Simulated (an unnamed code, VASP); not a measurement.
## PtSe2: VASP beside the unnamed code

Aim: how closely do two programs agree when they are given the same cell, functional and k mesh? Of the first pair: The structure shown is the start of the unnamed-code relaxation below; VASP solves that cell, so the two are compared at the walk's first step.

Program: the unnamed code. Level of theory: plane waves, with VASP 6.6.1 beside it; PBE with D3(BJ). Results are calculated unless marked as measured.

## (1) Starting point

It takes space group P-3m1 (No. 164, trigonal). Conventional cell: a = 3.740 Å, b = 3.740 Å, c = 5.080 Å, α = 90.00°, β = 90.00°, γ = 120.00°. Se has 3 Pt at 2.52 Å nearest. Pt has 6 Se at 2.52 Å nearest. Farther neighbours and most contacts between anions are not listed.

Structure file:

```cif
data_structure
_symmetry_space_group_name_H-M 'P-3m1'
_symmetry_Int_Tables_number 164
_cell_length_a 3.7400
_cell_length_b 3.7400
_cell_length_c 5.0800
_cell_angle_alpha 90.000
_cell_angle_beta 90.000
_cell_angle_gamma 120.000
_cell_volume 61.54
loop_
_atom_site_label
_atom_site_type_symbol
_atom_site_symmetry_multiplicity
_atom_site_Wyckoff_symbol
_atom_site_fract_x
_atom_site_fract_y
_atom_site_fract_z
_atom_site_occupancy
Se1 Se 2 d 0.33333 0.66667 0.74409 1
Pt1 Pt 1 a 0.00000 0.00000 0.00000 1
```

## (2) the unnamed code: relaxation, PBE with D3(BJ)

The unnamed code runs on its default PAW (the set named soft_2) files.

The two programs are compared at the cell with which this relaxation starts, whose forces are those of its first step.

Input file input.yaml:

```yaml
crystal:
  lattice:
    - [3.74, 0.0, 0.0]
    - [-1.87, 3.2389350102, 0.0]
    - [0.0, 0.0, 5.08]
  atoms:
    - { symbol: Se, position: [0.3333333333, 0.6666666667, 0.0] }
    - { symbol: Pt, position: [0.0, 0.0, 0.2559055118] }
    - { symbol: Se, position: [0.6666666667, 0.3333333333, 0.5118110236] }
kpoints:
  mp_grid: { grid: [8, 8, 6] }
scf:
  occupations: { method: fixed }
  max_iter: 120
hamiltonian:
  xc: pbe
  dispersion: d3bj
output: {}
relax:
  f_tol: 0.01
  max_steps: 40
  cell: { fix: [a, b, angles] }
```

On the command line:

```bash
dft run input.yaml --threads 4 --pin off --max-ram 10240MiB --backend cpu --events-out ev --progress --plain --runs-dir out
```

Numbers of over 12 decimals in the logs are rounded to 6 here.

The log of the run:

```text
Engine: dft, aarch64-unknown-linux-gnu
Pseudopotentials: kind: paw
Pseudopotential: Se, paw, valence charge 16, recommended cutoff 420 eV (normal), Se.paw
Pseudopotential: Pt, paw, valence charge 18, recommended cutoff 420 eV (normal), Pt.paw
Functional definition: PBE
  parameter kappa = 0.804
  parameter beta = 0.066725
  exchange = pbe_x(kappa = kappa, mu = beta*pi^2/3)
  correlation = pbe_c(beta = beta)
Crystal: 3 atoms, lattice volume = 61.537 Å³
Basis set: ecut = 420 eV, 1229 PW (Γ), exchange–correlation on 50×50×72 points (8 copies of the dense FFT grid, shifted against one another)
Bands: 30, of which v1, the nominal top of the filled ones, is band 25 counted from 1 (24 counted from 0)
Symmetry: 12 space group operations
Space group: P-3m1 (ITA 164), of the structure as read, at distance tolerance 3.9e-5 Å
k-points: 50 of 384
Non-local potential: Se, projectors of the file, l = 0: 2, l = 1: 2, l = 2: 3, l = 3: 1
Non-local potential: Pt, projectors of the file, l = 0: 3, l = 1: 2, l = 2: 2, l = 3: 1
PAW form: soft (Blöchl's): semilocal exchange-correlation on the pseudo side does not see the compensation charge
PAW one-centre angular grid: Se, 590 points (default); XC on 64 Gauss nodes
PAW one-centre angular grid: Pt, 590 points (default); XC on 64 Gauss nodes
Initial density: superposition of atomic densities (neutral atoms: chi_scale 0, normalization atom), corrected by the library's trained network
Initial wavefunctions: pseudopotential atomic-orbital guess
Functional: x = pbe(κ = 0.804, μ = 0.219515), c = pbe(β = 0.066725)
SCF iter   1: F=—  HF=-23463.709157 eV  |F-HF|=—  |Δ(HF+E_count)|=         —  Δρ=3.85e-3  dr2=9.00e-3  ethr=1.77e-3  ⟨swp⟩=4.1  Hψ=4918  notcnv=0  defer=140
preconditioner: auto → Resta (q_TF=auto, 2.636 Å⁻¹)  ε∞=5.8  [insulator: Δε(μ)=0.029 eV  Ē_g=10.099 eV  n_scr=22 (ndim 8)  ℏωp=22.2 eV  f_vac=0.033  ε∞_Penn≈5.8]
SCF iter   2: F=—  HF=-23463.709675 eV  |F-HF|=—  |Δ(HF+E_count)|=   5.17e-4  Δρ=1.30e-3  dr2=9.18e-4  ethr=1.80e-5  ⟨swp⟩=2.0  Hψ=2517  notcnv=0  defer=150
SCF iter   3: F=—  HF=-23463.709763 eV  |F-HF|=—  |Δ(HF+E_count)|=   8.87e-5  Δρ=7.90e-4  dr2=2.65e-4  ethr=1.84e-6  ⟨swp⟩=2.4  Hψ=2140  notcnv=0  defer=150
SCF iter   4: F=—  HF=-23463.709855 eV  |F-HF|=—  |Δ(HF+E_count)|=   9.19e-5  Δρ=1.05e-4  dr2=7.77e-6  ethr=5.31e-7  ⟨swp⟩=2.0  Hψ=2052  notcnv=0  defer=150
SCF iter   5: F=—  HF=-23463.709844 eV  |F-HF|=—  |Δ(HF+E_count)|=   1.08e-5  Δρ=4.33e-5  dr2=1.26e-6  ethr=1.55e-8  ⟨swp⟩=2.0  Hψ=2501  notcnv=0  defer=50
SCF iter   6: F=—  HF=-23463.709845 eV  |F-HF|=—  |Δ(HF+E_count)|=   8.87e-7  Δρ=1.21e-5  dr2=1.07e-7  ethr=2.53e-9  ⟨swp⟩=2.0  Hψ=2500  notcnv=0  defer=50
SCF iter   7: F=-23463.709845 eV  HF=-23463.709845 eV  |F-HF|=2.43e-8  |Δ(HF+E_count)|=   1.71e-7  Δρ=4.01e-6  dr2=1.00e-8  ethr=2.00e-10  ⟨swp⟩=4.0  Hψ=5169  notcnv=0
SCF 1 converged in 7 iterations: F = -23463.709845 eV  dr2 = 1.00e-8
  greatest PAW one-centre occupation: 1.000 electrons in one spin orbital (limit 2), on the Pt atom at site 1 (counted from 0), in its partial waves of l = 0
relax step   1: F+E_penalty+E_count = -23463.70984548 eV  Δ(F+E_penalty+E_count) = +0.000e0 eV  max|allowed force component| = 6.081e-2 eV/Å  Δτ_max = 0.0000 Å  P = +0.013 GPa  Ω = 61.537 Å³  fix = [a, b, alpha, beta, gamma]  reactions: a +0.545, b +0.545 GPa  (7 SCF iters, dr2 threshold 1.00e-7 eV, accepted)
[...]
relax step   2: F+E_penalty+E_count = -23463.71952561 eV  Δ(F+E_penalty+E_count) = -9.680e-3 eV  max|allowed force component| = 1.031e-1 eV/Å  Δτ_max = 0.0482 Å  P = +0.409 GPa  Ω = 59.630 Å³  energy of the carried Pulay correction = +3.855e-4 eV  fix = [a, b, alpha, beta, gamma]  reactions: a +0.954, b +0.954 GPa  (6 SCF iters, dr2 threshold 3.00e-7 eV, accepted)
[...]
relax step   3: F+E_penalty+E_count = -23463.72047849 eV  Δ(F+E_penalty+E_count) = -9.529e-4 eV  max|allowed force component| = 1.315e-2 eV/Å  Δτ_max = 0.0062 Å  P = +1.118 GPa  Ω = 59.415 Å³  energy of the carried Pulay correction = +4.298e-4 eV  fix = [a, b, alpha, beta, gamma]  reactions: a +1.608, b +1.608 GPa  (5 SCF iters, dr2 threshold 3.00e-7 eV, accepted)
[...]
relax step   4: F+E_penalty+E_count = -23463.72048914 eV  Δ(F+E_penalty+E_count) = -1.065e-5 eV  max|allowed force component| = 9.101e-4 eV/Å  Δτ_max = 0.0005 Å  P = +0.992 GPa  Ω = 59.502 Å³  energy of the carried Pulay correction = +4.118e-4 eV  fix = [a, b, alpha, beta, gamma]  reactions: a +1.492, b +1.492 GPa  (4 SCF iters, dr2 threshold 4.66e-8 eV, accepted)
[...]
relax step   5: F+E_penalty+E_count = -23463.72006968 eV  Δ(F+E_penalty+E_count) = +4.195e-4 eV  max|allowed force component| = 9.223e-4 eV/Å  Δτ_max = 0.0000 Å  P = +0.995 GPa  Ω = 59.502 Å³  fix = [a, b, alpha, beta, gamma]  reactions: a +1.496, b +1.496 GPa  stress off target by 7.71e-3 GPa on what of the cell is left free  SCF on the basis re-selected at this cell (its energy is not comparable with the rows above)  (6 SCF iters)
basis re-selected at this cell: Δ(F+E_penalty+E_count) = +4.195e-4 eV, ΔP = +0.003 GPa vs the last step (what re-selecting the basis moved, of the pressure what is left beyond the Pulay correction that the steps carried, after the strain that the cell walked since its last selection, with what the two solves' SCF thresholds leave and, on support functions, any second-order correction that the steps lacked; it is no m [...]
SCF converged after 6 iterations
Free energy (F): -23463.720070 eV
Harris-Foulkes:  -23463.720070 eV  (|F-HF|=1.09e-11)
Internal energy: -23463.720070 eV  (E = F + TS)
E sigma→0 (E₀):  -23463.720070 eV
Fermi energy:    14.361946 eV
--- Per-component energies (eV) ---
  E_band       = -938.018236
  E_kinetic    = 875.128822
  E_local      = -6517.665914  (includes V_loc(G=0)·N_el)
  E_nonlocal   = -990.190203
  E_hartree    = 3024.314629
  E_xc         = -470.943882
  E_vxc        = -500.295802  (∫ρ·V_xc dr)
  E_paw        = -13278.065731  (= ΣΔE_a)
  E_vpaw       = 146.376543  (= ΣTr[D̂ρ^β])
  E_aug_tail   = -0.000999  (compensation charges beyond the density's cutoff)
  E_ewald      = -6104.829574
  E_disp       = -1.467217  (pairwise vdW)
  E_smearing   = -0.000000  (= −TS)
  E_closure    = -0.000000  (closes the sum)
  Σ components = -23463.720070   (vs F -23463.720070, Δ=0.00e0)
--- Forces (eV/Å), atoms counted from 1 ---
  atom   1  Se    -0.00000000    -0.00000000    -0.00092226
  atom   2  Pt     0.00000000     0.00000000     0.00000000
  atom   3  Se     0.00000000     0.00000000     0.00092226
  max |Σ_I F_I| component: 2.31e-18 eV/Å
--- Stress (GPa, compression-positive) ---
        1.495642       0.000000       0.000000
        0.000000       1.495642       0.000000
       -0.000000       0.000000      -0.007710
  P = ⅓ Tr σ = 0.9945 GPa (9.945 kbar)
--- Band table (eV; the first three rows and the last of 50) ---
  k-point 0: bands = [... 21 lower, 11.0696, 12.6672, 12.6672, 14.3619, 14.8009, 14.8009, 17.1060, 17.8291, ... 1 higher]
  k-point 1: bands = [... 21 lower, 11.0512, 12.4729, 12.4729, 13.6305, 15.0995, 15.0995, 17.3735, 18.5358, ... 1 higher]
  k-point 2: bands = [... 21 lower, 10.9284, 12.1564, 12.1564, 12.4389, 15.6685, 15.6685, 18.0827, 19.6551, ... 1 higher]
  k-point 49: bands = [... 21 lower, 9.7893, 10.1552, 11.1238, 11.2278, 15.6527, 15.9270, 19.7777, 20.3773, ... 1 higher]
--- Relaxed structure (4 steps of the walk, 4 accepted, 1 SCFs on fresh bases) ---
  F+E_penalty+E_count = -23463.72006968 eV   max|allowed force component| = 9.223e-4 eV/Å   (the final SCF, on the basis selected at the relaxed cell)
  cell:  # Å, volume = 59.5022 Å³
    - [3.740000, 0, 0]
    - [-1.870000, 3.238935, 0]
    - [0, 0, 4.912009]
  atoms:
    - { symbol: Se, position: [0.333333, 0.666667, -0.00816463] }
    - { symbol: Pt, position: [0, 0, 0.255906] }
    - { symbol: Se, position: [0.666667, 0.333333, 0.519976] }
```

Wall time 4.5 s (4 threads of Arm Neoverse V2, shared host); peak memory 0.42 GiB.

## (3) VASP: single point, PBE with D3(BJ), start cell, pair 1

The same cell, functional and mesh now go to VASP, with its own data sets.

Lines of VASP's logs that name or quote its potential files are left out.

Input file INCAR:

```
SYSTEM = PtSe2
PREC = Accurate
ENCUT = 400
EDIFF = 1E-06
NELM = 120
ISMEAR = 0
SIGMA = 0.01
LREAL = .FALSE.
ALGO = Normal
GGA = PE
IVDW = 12
NBANDS = 17
LASPH = .TRUE.
LORBIT = 11
LWAVE = .FALSE.
LCHARG = .FALSE.
ISIF = 2
GGA_COMPAT = .FALSE.
```

Input file POSCAR:

```
PtSe2
1.0
    3.7400000000      0.0000000000      0.0000000000
   -1.8700000000      3.2389350000      0.0000000000
    0.0000000000      0.0000000000      5.0800000000
Se Pt
2 1
Direct
    0.3333333333      0.6666666667      0.0000000000
    0.6666666667      0.3333333333      0.5118110236
    0.0000000000      0.0000000000      0.2559055118
```

Input file KPOINTS:

```
Automatic mesh
0
Gamma
8 8 6
0 0 0
```

The projector-augmented-wave data sets are Se and Pt (PBE family, release 64).

On the command line:

```bash
mpirun -np 1 vasp_std
```

The log of the run:

```text
[banner, memory and clock lines left out]
running    1 mpi-ranks, on    1 nodes
 distrk:  each k-point on    1 cores,    1 groups
 distr:  one band on    1 cores,    1 groups

 POSCAR found type information on POSCAR SePt
 POSCAR found :  2 types and       3 ions
 LDA part: xc-table for (Slater+PW92), standard interpolation
 POSCAR, INCAR and KPOINTS ok, starting setup
 FFT: planning ... GRIDC
 FFT: planning ... GRID_SOFT
 FFT: planning ... GRID
 WAVECAR not read
 entering main loop
       N       E                     dE             d eps       ncg     rms          rms(c)
DAV:   1     0.916766765402E+02    0.91677E+02   -0.88737E+03  1700   0.935E+02
DAV:   2    -0.112611819611E+02   -0.10294E+03   -0.10046E+03  2172   0.193E+02
DAV:   3    -0.149809619484E+02   -0.37198E+01   -0.37037E+01  1994   0.383E+01
DAV:   4    -0.150050225033E+02   -0.24061E-01   -0.24056E-01  2247   0.339E+00
DAV:   5    -0.150052774222E+02   -0.25492E-03   -0.25491E-03  2068   0.327E-01    0.123E+01
DAV:   6    -0.144585783209E+02    0.54670E+00   -0.44825E+00  1730   0.195E+01    0.772E+00
DAV:   7    -0.142480270586E+02    0.21055E+00   -0.87567E-01  1726   0.931E+00    0.381E+00
DAV:   8    -0.142341680236E+02    0.13859E-01   -0.54704E-02  1874   0.162E+00    0.835E-01
DAV:   9    -0.142314555085E+02    0.27125E-02   -0.82767E-03  1966   0.902E-01    0.178E-01
DAV:  10    -0.142316254212E+02   -0.16991E-03   -0.14724E-03  1980   0.235E-01    0.387E-02
DAV:  11    -0.142316263194E+02   -0.89827E-06   -0.47564E-05  2143   0.450E-02    0.306E-02
DAV:  12    -0.142316281881E+02   -0.18686E-05   -0.89881E-06  1864   0.192E-02    0.768E-03
DAV:  13    -0.142316283432E+02   -0.15513E-06   -0.10817E-06  1724   0.662E-03
   1 F= -.15646579E+02 E0= -.15646551E+02  d E =-.561241E-04
```

[end of part 1 of 2]

[Lines on the potential files, build, host, timing and source positions are cut from VASP's logs without a mark.]

[Logs are printed without paths, hosts, clocks, repeated set-up lines and the standing remarks that a program may print on its own settings, such as how far it seeks lower states.]

[Hosts, paths, dates, database ids (printed as entryN), source tags and the programs' standing remarks are cut or masked in the printed files.]

[VASP runs that did not converge can be left out without a line of their own.]
